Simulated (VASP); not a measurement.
# Ga2PN (P-4m2) in VASP: a series of runs, part 2 of 3

VASP 6.6.1. The steps go on from the part before.

## Step 3: Density of states, PBE

This run uses another cell than the first one, of 16.16 Å³/atom, 1.012 times its volume.

Input file POSCAR:

```
Ga2PN                                   
1.0
    1.7805363138      1.0279931155      5.8873997620
   -1.7805363138      1.0279931155      5.8873997620
    0.0000000000     -2.0559862409      5.8873997620
  Ga              P               N             
     2     1     1
Direct
     0.3894563167600322    0.3894563167600322    0.3894563167600322
     0.8665999852075048    0.8665999852075048    0.8665999852075048
     0.0008250547517754    0.0008250547517754    0.0008250547517754
     0.5012187232806788    0.5012187232806788    0.5012187232806788
```

Input file INCAR.step1:

```
SYSTEM = Ga2PN
PREC = Accurate ; ENCUT = 520
EDIFF = 1E-7 ; ISMEAR = 0
SIGMA = 0.1 ; LREAL = .FALSE.
LASPH = .TRUE. ; NELM = 100
ALGO = Fast ; ISIF = 2
LWAVE = .FALSE. ; LCHARG = .TRUE.
GGA = PE ; KPAR = 4
```

Input file KPOINTS.step1:

```
regular mesh
0
G
  12 12 12
  0 0 0
```

Input file INCAR.step2:

```
SYSTEM = Ga2PN
PREC = Accurate ; ENCUT = 520
EDIFF = 1E-7 ; ISMEAR = -5
SIGMA = 0.1 ; LREAL = .FALSE.
LASPH = .TRUE. ; NELM = 100
ALGO = Fast ; ISIF = 2
LWAVE = .FALSE. ; LCHARG = .FALSE.
GGA = PE ; LORBIT = 11
KPAR = 4 ; NEDOS = 2001
ICHARG = 11
```

Input file KPOINTS.step2:

```
regular mesh
0
G
  18 18 18
  0 0 0
```

Potentials or basis: VASP PAW PBE potentials, release 64 (Ga_d, P, N).

Command:

```bash
$ cat potpaw_PBE.64/Ga_d/POTCAR potpaw_PBE.64/P/POTCAR potpaw_PBE.64/N/POTCAR > POTCAR
$ cp INCAR.step1 INCAR
$ cp KPOINTS.step1 KPOINTS
$ mpirun -np 4 vasp_std > vasp.out
$ cp INCAR.step2 INCAR
$ cp KPOINTS.step2 KPOINTS
$ mpirun -np 4 vasp_std > vasp.out
```

Run time: 13 min. Hardware: 4 MPI ranks of AMD EPYC 9R14 (Zen 4), shared host; peak memory 0.9 GiB.

It converged, with:

```yaml
Valence_electrons_inside_the_program's_atomic_spheres: Ga 11.88, 11.51; P 2.61; N 3.59
```

Levels at points of the mesh, in eV from the Fermi level:
```
           k point  band 16  band 17  band 18  band 19  band 20  band 21
(0.00, 0.00, 0.00)    -1.37    -1.00     0.16     0.16     3.83     5.06
(0.50, 0.00, 0.00)    -3.91    -3.46    -1.74     2.12     3.13     3.42
(0.50, 0.50, 0.00)    -3.55    -1.91    -1.35     0.72     2.17     2.43
(0.50, 0.50, 0.50)    -2.46     0.00     0.00     0.65     3.62     4.29
```

States per cell in windows of 0.5 eV (zero at the Fermi level; states under -8 eV left out):
```tsv
from (eV)	total	N4_p	P3_p	Ga1_p	Ga2_s	Ga2_p	Ga1_s
-8.0	0.00	0.00	0.00	0.00	0.00	0.00	0.00
-7.5	0.81	0.11	0.05	0.02	0.18	0.02	0.09
-7.0	1.36	0.16	0.11	0.03	0.25	0.02	0.23
-6.5	0.59	0.06	0.05	0.02	0.08	0.01	0.09
-6.0	0.36	0.04	0.03	0.01	0.03	0.01	0.05
-5.5	0.29	0.05	0.02	0.01	0.02	0.01	0.04
-5.0	0.78	0.19	0.04	0.04	0.02	0.06	0.03
-4.5	1.01	0.23	0.09	0.08	0.03	0.07	0.02
-4.0	1.31	0.36	0.12	0.11	0.02	0.10	0.02
-3.5	1.44	0.41	0.14	0.12	0.01	0.11	0.02
-3.0	1.19	0.32	0.16	0.08	0.01	0.09	0.02
-2.5	1.00	0.17	0.21	0.09	0.01	0.06	0.01
-2.0	0.83	0.12	0.21	0.10	0.00	0.02	0.01
-1.5	0.50	0.04	0.15	0.07	0.00	0.01	0.00
-1.0	0.29	0.01	0.10	0.04	0.00	0.00	0.00
-0.5	0.23	0.01	0.08	0.03	0.00	0.00	0.00
0.0	0.08	0.01	0.01	0.00	0.01	0.00	0.00
0.5	0.15	0.02	0.01	0.00	0.03	0.01	0.00
1.0	0.38	0.05	0.01	0.01	0.06	0.03	0.01
1.5	0.62	0.08	0.02	0.02	0.07	0.06	0.02
2.0	0.59	0.07	0.02	0.02	0.06	0.05	0.02
2.5	0.77	0.09	0.03	0.03	0.12	0.03	0.05
3.0	1.06	0.13	0.05	0.05	0.11	0.04	0.08
3.5	1.34	0.18	0.08	0.06	0.07	0.08	0.10
4.0	0.79	0.06	0.06	0.04	0.02	0.06	0.08
4.5	0.74	0.07	0.03	0.05	0.02	0.08	0.03
5.0	1.15	0.08	0.06	0.11	0.02	0.14	0.04
5.5	0.32	0.02	0.02	0.03	0.00	0.05	0.01
6.0	0.01	0.00	0.00	0.00	0.00	0.00	0.00
6.5	0.00	0.00	0.00	0.00	0.00	0.00	0.00
```

Caveat: tetrahedron occupations give inexact forces and stress in metals.

## Step 4: Density of states, PBE

This run uses another cell than the first one, of 16.14 Å³/atom, 1.010 times its volume.

Input file POSCAR:

```
Ga2PN                                   
1.0
    3.5546707598      0.0000000000      0.0000000000
   -1.7773353799      3.0784351839     -0.0000000000
    0.0000000000     -0.0000000000      5.8986363129
  Ga              P               N             
     2     1     1
Direct
     1.0000000000000000    1.0000000000000000    0.5174930823103455
     0.6666666699999979    0.3333333300000021    0.9470186480006624
     0.0000000000000000    1.0000000000000000    0.1138779051682244
     0.6666666699999979    0.3333333300000021    0.6116489745207768
```

INCAR.step1 is that of step 3.

Input file KPOINTS.step1:

```
regular mesh
0
G
  12 12 6
  0 0 0
```

INCAR.step2 is that of step 3.

Input file KPOINTS.step2:

```
regular mesh
0
G
  18 18 9
  0 0 0
```

Command:

```bash
$ cat potpaw_PBE.64/Ga_d/POTCAR potpaw_PBE.64/P/POTCAR potpaw_PBE.64/N/POTCAR > POTCAR
$ cp INCAR.step1 INCAR
$ cp KPOINTS.step1 KPOINTS
$ mpirun -np 4 vasp_std > vasp.out
$ cp INCAR.step2 INCAR
$ cp KPOINTS.step2 KPOINTS
$ mpirun -np 4 vasp_std > vasp.out
```

Wall time 2.7 min (4 MPI ranks of AMD EPYC 9R14 (Zen 4), shared host); peak memory 0.46 GiB.

It converged, with:

- Valence electrons inside the program's atomic spheres: Ga 11.51, 11.88; P 2.61; N 3.60

Levels at points of the mesh, in eV from the Fermi level:
```
           k point  band 14  band 15  band 16  band 17  band 18  band 19  band 20  band 21  band 22
(0.00, 0.00, 0.00)    -2.56    -2.56    -1.39    -1.11     0.16     0.16     3.67     4.94     4.94
(0.50, 0.00, 0.00)    -6.11    -4.95    -3.71    -3.19    -1.37     1.52     2.79     3.33     5.61
```

States per cell in windows of 0.5 eV (zero at the Fermi level; states under -8 eV left out):
```
from (eV)  total  N4_p  P3_p  Ga2_p  Ga1_s  Ga1_p  Ga2_s
     -8.0   0.00  0.00  0.00   0.00   0.00   0.00   0.00
     -7.5   1.05  0.14  0.07   0.02   0.25   0.02   0.13
     -7.0   1.03  0.12  0.09   0.02   0.17   0.02   0.18
     -6.5   0.60  0.07  0.05   0.02   0.08   0.01   0.09
     -6.0   0.43  0.05  0.04   0.01   0.04   0.01   0.06
     -5.5   0.54  0.11  0.03   0.02   0.02   0.04   0.04
     -5.0   0.83  0.18  0.06   0.06   0.03   0.06   0.03
     -4.5   0.87  0.21  0.07   0.07   0.03   0.06   0.02
     -4.0   1.25  0.36  0.10   0.09   0.02   0.10   0.02
     -3.5   1.22  0.36  0.11   0.09   0.01   0.09   0.02
     -3.0   1.29  0.33  0.18   0.10   0.01   0.09   0.02
     -2.5   1.23  0.23  0.26   0.11   0.01   0.07   0.01
     -2.0   0.73  0.09  0.19   0.09   0.00   0.02   0.01
     -1.5   0.44  0.03  0.14   0.06   0.00   0.01   0.00
     -1.0   0.28  0.01  0.10   0.04   0.00   0.00   0.00
     -0.5   0.22  0.01  0.08   0.03   0.00   0.00   0.00
      0.0   0.10  0.01  0.02   0.01   0.01   0.00   0.00
      0.5   0.12  0.02  0.00   0.00   0.03   0.01   0.00
      1.0   0.47  0.05  0.01   0.02   0.08   0.04   0.01
      1.5   0.63  0.07  0.02   0.02   0.10   0.06   0.02
      2.0   0.56  0.06  0.02   0.02   0.06   0.04   0.03
      2.5   0.63  0.07  0.02   0.03   0.06   0.02   0.06
      3.0   1.20  0.18  0.05   0.05   0.13   0.06   0.08
      3.5   1.03  0.11  0.04   0.06   0.05   0.08   0.07
      4.0   1.10  0.10  0.08   0.06   0.04   0.09   0.09
      4.5   1.03  0.09  0.07   0.08   0.04   0.11   0.05
      5.0   0.97  0.09  0.05   0.10   0.02   0.12   0.03
      5.5   0.14  0.01  0.01   0.01   0.00   0.02   0.00
      6.0   0.01  0.00  0.00   0.00   0.00   0.00   0.00
      6.5   0.00  0.00  0.00   0.00   0.00   0.00   0.00
```

Caveat: tetrahedron occupations give inexact forces and stress in metals.

[end of part 2 of 3]
